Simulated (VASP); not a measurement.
CoC (relaxed from the zinc blende structure, space group F-43m): computed properties

All values below come from PBEsol GGA, VASP's PBE PAW potentials (set 64) (plane waves; VASP).

```yaml
space_group: F-43m (216)
cell: a = 4.220 Å, b = 4.220 Å, c = 4.220 Å, α = 90.00°, β = 90.00°, γ = 90.00°
volume_per_atom: 9.39 Å³/atom
band gap (over mesh and band path): none (metal, semimetal or under 0.01 eV)
density: 6.27 g/cm³
```

```
CoC
1.0
    0.00000     2.10984     2.10984
    2.10984     0.00000     2.10984
    2.10984     2.10984     0.00000
Co C
1 1
Direct
  0.00000   0.00000   0.00000
  0.25000   0.25000   0.25000
```

The structure was generated: CoC was put into the zinc blende type (F-43m), which need not be its known phase. It was relaxed first, which changed the volume by -26 %. Symmetry was kept, so distortions that lower it aren't found. No magnetic moments were set, so a magnetic state, which could change the cell and the bands, isn't ruled out.
